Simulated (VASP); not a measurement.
Here is the system:

```
Si
1.0
    0.00000     2.73421     2.73421
    2.73421     0.00000     2.73421
    2.73421     2.73421     0.00000
Si
2
Direct
  0.00000   0.00000   0.00000
  0.26372   0.23628   0.23628
```

Method: PBE GGA, VASP's PBE PAW potentials (set 64) (plane waves; VASP). Settings: 480 eV cut-off, 8×8×8 Γ-centred mesh, Gaussian smearing of 0.050 eV, potentials Si.

Task: Give the force on each atom (eV/Å).

Result: 
```csv
atom,Fx,Fy,Fz
Si1,-0.975,0.000,0.000
Si2,0.975,0.000,0.000
```

Task: Give the stress tensor in GPa (positive for a compressed cell).

Result: 
```
-0.02   0.00   0.00
 0.00   0.32   2.65
 0.00   2.65   0.32
```
The pressure is its mean diagonal, 0.20 GPa.

The compound is Si in the diamond structure. This cell was strained or had an atom moved on purpose.
